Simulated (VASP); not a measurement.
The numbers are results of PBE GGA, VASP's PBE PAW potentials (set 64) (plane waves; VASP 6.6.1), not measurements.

VASP input:

**POSCAR**
```
Ca
2.8517310
  0.0000000000   1.0000000000   0.9803372057
  0.9824745041   0.0000000000   0.9803372057
  0.9824745041   1.0000000000   0.0000000000
Ca
1
Cartesian
  0.0000000000   0.0000000000   0.0000000000
```

### KPOINTS
```
Automatic
0
Gamma
  10 10 10
```

INCAR:
```
SYSTEM = Ca
PREC = Accurate
ENCUT = 400
EDIFF = 1E-2
NELM = 100
ALGO = Normal
LREAL = .FALSE.
LASPH = .TRUE.
ISMEAR = 1
SIGMA = 0.1
GGA = PE
LWAVE = .FALSE.
LCHARG = .FALSE.
ISIF = 2
```

POTCAR, in this order: Ca_sv (PBE.64 set). Program: vasp_std.

Question: What does the run give for the energy per atom (σ→0), pressure, band gap (on the k-mesh)?

Answer: 
```yaml
energy per atom (σ→0): -1.926 eV/atom
band gap (on the k-mesh): none (metal, semimetal or under 0.01 eV)
pressure: 4.66 GPa  # not converged: EDIFF = 1E-2 stops the run just after the first density update
```

OSZICAR:
```
       N       E                     dE             d eps       ncg     rms          rms(c)
DAV:   1     0.538346005009E+02    0.53835E+02   -0.45388E+03  3086   0.828E+02
DAV:   2    -0.855950198255E+00   -0.54691E+02   -0.54446E+02  3176   0.209E+02
DAV:   3    -0.189605526204E+01   -0.10401E+01   -0.10341E+01  4895   0.302E+01
DAV:   4    -0.193073656131E+01   -0.34681E-01   -0.34665E-01  4589   0.428E+00
DAV:   5    -0.193124751578E+01   -0.51095E-03   -0.51043E-03  4766   0.344E-01    0.226E+00
DAV:   6    -0.192617592314E+01    0.50716E-02   -0.10950E-02  3701   0.131E+00
   1 F= -.19261759E+01 E0= -.19263411E+01  d E =0.495582E-03
```

The crystal is fcc Ca with its cell strained from cubic to face-centred orthorhombic. The cell was not relaxed at this level. The run is one of a series of settings (EDIFF = 1E-2 against the base run), some of them coarse on purpose.
